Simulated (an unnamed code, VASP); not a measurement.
# SnTe (honeycomb SnTe 4 layers, AB): VASP beside the unnamed code, part 2 of 2

Aim: how closely do two programs agree when they are given the same cell, functional and k mesh? The structure shown is the start of the unnamed-code relaxation below; VASP solves that cell, so the two are compared at the walk's first step.

VASP 6.6.1 and the unnamed code.

So far: The structure; the unnamed code: relaxation, PBE with D3(BJ); VASP: single point, PBE with D3(BJ), start cell.

**3. VASP: single point, PBE with D3(BJ), start cell (continued)**

Level of this step: PBE with D3(BJ); plane waves and PAW (Te, Sn_d) (VASP).

Numbers of over 12 decimals in the logs are rounded to 6 here.

OUTCAR, selected parts (step 3):

```text
ion  position               nearest neighbor table
   1  0.667  0.333  0.372-   5 2.95   5 2.95   5 2.95
   2  0.000  0.000  0.449-   6 2.95   6 2.95   6 2.95
   3  0.667  0.333  0.525-   7 2.95   7 2.95   7 2.95   6 3.15
   4  0.000  0.000  0.601-   8 2.95   8 2.95   8 2.95
   5  0.333  0.667  0.399-   1 2.95   1 2.95   1 2.95
   6  0.667  0.333  0.475-   2 2.95   2 2.95   2 2.95   3 3.15
   7  0.333  0.667  0.551-   3 2.95   3 2.95   3 2.95
   8  0.667  0.333  0.628-   4 2.95   4 2.95   4 2.95

  LATTYP: Found a hexagonal cell.
 ALAT       =     4.1800000000
 C/A-ratio  =    15.1698564593

 Subroutine GETGRP returns: Found  6 space group operations
 (whereof  6 operations were pure point group operations)

The static configuration has the point symmetry C_3v.

 Found     19 irreducible k-points:

   k-points           NKPTS =     19   k-points in BZ     NKDIM =     19   number of bands    NBANDS=     49

   dimension x,y,z NGX =    28 NGY =   28 NGZ =  420
   dimension x,y,z NGXF=    56 NGYF=   56 NGZF=  840

   ENCUT  =  400.0 eV  29.40 Ry    5.42 a.u.   6.82  6.82103.41*2*pi/ulx,y,z

   NELECT =      80.0000    total number of electrons

 k-points in reciprocal lattice and weights: Automatic mesh
   0.00000000  0.00000000  0.00000000       0.007
   0.08333333  0.00000000  0.00000000       0.042
   0.16666667 -0.00000000  0.00000000       0.042
   0.25000000  0.00000000  0.00000000       0.042
   0.33333333  0.00000000  0.00000000       0.042
   0.41666667  0.00000000  0.00000000       0.042
   0.50000000  0.00000000  0.00000000       0.021
   0.08333333  0.08333333  0.00000000       0.042
   0.16666667  0.08333333  0.00000000       0.083
[...]
0.33333333  0.25000000  0.00000000       0.083
   0.33333333  0.33333333  0.00000000       0.014

 dipolmoment           0.000000      0.000000     -0.098846 electrons x Angstroem

 average (electrostatic) potential at core
       1 -95.5424       2 -95.9661       3 -96.1523       4 -96.2949       5-108.2850
       6-108.6496       7-108.7901       8-108.9519

 E-fermi :  -1.1173

 k-point     1 :       0.0000    0.0000    0.0000
  band No.  band energies     occupation
    ...
     36      -2.4246      2.00000
     37      -2.2009      2.00000
     38      -2.0321      2.00000
     39      -2.0321      2.00000
     40      -1.1377      1.20112
     41      -0.7288      0.00084
     42       0.1820      0.00000
     43       0.4815      0.00000
     44       0.7367      0.00000
     45       0.8183      0.00000
    ...

 k-point     2 :       0.0833    0.0000    0.0000
  band No.  band energies     occupation
    ...
     35      -2.6370      2.00000
     36      -2.5834      2.00000
     37      -2.5361      2.00000
     38      -2.1411      2.00000
     39      -1.9701      2.00000
     40      -0.9892      0.14328
     41      -0.3713      0.00000
     42       0.2619      0.00000
     43       0.4312      0.00000
     44       0.8157      0.00000
    ...

 k-point     3 :       0.1667   -0.0000    0.0000
  band No.  band energies     occupation
    ...
     36      -2.8054      2.00000
     37      -2.6987      2.00000
     38      -2.4054      2.00000
     39      -1.9636      2.00000
     40      -1.1938      1.64413
     41      -0.3649      0.00000
     42      -0.1274      0.00000
     43       0.3613      0.00000
     44       0.7076      0.00000
     45       1.0094      0.00000
    ...

 Edisp (eV)   -2.54466

  Total       0.28044     0.28044     1.12620     0.00000    -0.00000    -0.00000
  in kB       0.46829     0.46829     1.88055     0.00000    -0.00000    -0.00000
  external pressure =        0.94 kB  Pullay stress =        0.00 kB

  energy-cutoff  :      400.00
  volume of cell :      959.49
      direct lattice vectors                 reciprocal lattice vectors
     4.180000000  0.000000000  0.000000000     0.239234450  0.138122081  0.000000000
    -2.090000000  3.619986000  0.000000000     0.000000000  0.276244162  0.000000000
     0.000000000  0.000000000 63.410000000     0.000000000  0.000000000  0.015770383

 POSITION                                       TOTAL-FORCE (eV/Angst)
 -----------------------------------------------------------------------------------
      2.09000      1.20666     23.60000        -0.000000      0.000000      0.086862
      0.00000      0.00000     28.44000        -0.000000     -0.000000     -0.286240
      2.09000      1.20666     33.28000         0.000000     -0.000000      0.385816
      0.00000      0.00000     38.12000        -0.000000     -0.000000     -0.220899
     -0.00000      2.41332     25.29000        -0.000000      0.000000      0.121978
      2.09000      1.20666     30.13000        -0.000000      0.000000     -0.565372
     -0.00000      2.41332     34.97000         0.000000     -0.000000      0.453358
      2.09000      1.20666     39.81000         0.000000     -0.000000      0.024496
 -----------------------------------------------------------------------------------
    total drift:                                0.000000     -0.000005     -0.000399

  FREE ENERGIE OF THE ION-ELECTRON SYSTEM (eV)
  ---------------------------------------------------
  free  energy   TOTEN  =       -31.6230550833 eV

  energy  without entropy=      -31.6078140800  energy(sigma->0) =      -31.61543458

 vacuum level on the upper side and lower side of the slab         2.313         3.497

 total charge
# of ion       s       p       d       tot
------------------------------------------
    1        1.390   1.957   0.023   3.370
    2        1.396   1.941   0.028   3.364
    3        1.402   1.962   0.030   3.394
    4        1.391   1.950   0.027   3.368
    5        1.323   0.839   9.969  12.132
    6        1.337   0.855   9.974  12.166
    7        1.340   0.822   9.970  12.132
    8        1.320   0.849   9.966  12.135
--------------------------------------------------
tot         10.899  11.176  39.986  62.061

[... 3 further parts left out ...]
```

**4. Differences**

Known differences besides the potentials themselves: the unnamed code cuts the interaction across the vacuum, VASP repeats the sheet with a dipole correction (LDIPOL); the data sets hold 120 valence electrons in the unnamed code (on its default PAW (the set named soft_2) files) and 80 in VASP; the cutoff is 420 eV in the unnamed code and 400 eV in VASP. Total energies have different zeros and are not compared.

Forces (eV/Å; atoms numbered as in POSCAR):

```csv
atom,"unnamed code x, y, z","VASP x, y, z"
Te1,"0.000, 0.000, 0.114","0.000, 0.000, 0.087"
Te2,"0.000, 0.000, -0.262","0.000, 0.000, -0.286"
Te3,"0.000, 0.000, 0.414","0.000, 0.000, 0.386"
Te4,"0.000, 0.000, -0.195","0.000, 0.000, -0.221"
Sn5,"0.000, 0.000, 0.092","0.000, 0.000, 0.122"
Sn6,"0.000, 0.000, -0.594","0.000, 0.000, -0.565"
Sn7,"0.000, 0.000, 0.429","0.000, 0.000, 0.453"
Sn8,"0.000, 0.000, 0.001","0.000, 0.000, 0.024"
```

The forces differ by 15 meV/Å r.m.s., which is 8.3 % of the r.m.s. force of 0.186 eV/Å (both taken over all components). VASP's last cycles still show a density residual of 4e-03, so its state may not be settled. Where the cell holds vacuum, a pressure given here is an average over it and none of the material.

**5. What came out**

* r.m.s. force difference (single point, PBE with D3(BJ), start cell): 15 meV/Å

In words: The r.m.s. force difference is 15 meV/Å (single point, PBE with D3(BJ), start cell), beyond the 12 meV/Å picked in this series as the mark of a large difference. The data sets hold unlike numbers of valence electrons (120 in the unnamed code and 80 in VASP), so part of the differences may come from the potentials. What causes the difference of the single point, PBE with D3(BJ), start cell pair stays open here. Such differences can come from data sets, numerical settings and the points named under the comparisons, not from the functional's error against experiment.

Wall times of the underlying runs (SnTe, 8 atoms, k-mesh 12×12×1), on shared hosts:

| program | run | level | cutoff | hardware | wall time |
| --- | --- | --- | --- | --- | --- |
| VASP | SCF | PBE+D3(BJ) | 400 eV | 2 MPI ranks of Intel Xeon Platinum 8488C (Sapphire Rapids) | not given |
| unnamed code | cell relaxation | PBE-D3(BJ) | 420 eV | 4 threads of Intel Xeon Platinum 8375C at 2.90GHz (Ice Lake) | 7.1 min |

[Lines on the potential files, build, host, timing and source positions are cut from VASP's logs without a mark.]

[Logs are printed without paths, hosts, clocks, repeated set-up lines and the standing remarks that a program may print on its own settings, such as how far it seeks lower states.]

[Hosts, paths, dates, database ids (printed as entryN), source tags and the programs' standing remarks are cut or masked in the printed files.]

[VASP runs that did not converge can be left out without a line of their own.]
